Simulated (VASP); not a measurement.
Data:

```
PtS
1.0
    3.49423     0.00000     0.00000
    0.00000     3.49423     0.00000
    0.00000     0.00000     6.11601
Pt S
2 2
Direct
  0.50000   0.00000   0.50000
  0.00000   0.50000   0.00000
  0.00000   0.00000   0.75000
  0.00000   0.00000   0.25000
```

All values below come from r2SCAN meta-GGA with spin-orbit coupling, VASP's PBE PAW potentials (set 64) (plane waves; VASP). Run with 400 eV cut-off, 6×6×4 Γ-centred mesh, Gaussian smearing of 0.050 eV, potentials Pt S.

The job: PtS (space group P4_2/mmc), 4 atoms, r2SCAN+SOC, static run with bands along high-symmetry lines as well, 400 eV, 6×6×4 Γ-centred mesh. Roughly how much core time does it take on a busy server core?

About 20 core-minutes (one run on a shared machine, a rough figure). It had 30 irreducible k-points, 40 bands, up to 2752 plane-wave coefficients per band (both spinor components) and 18 electronic steps.

The structure comes from a computed database's PtS entry (P4_2/mmc). It was relaxed first.
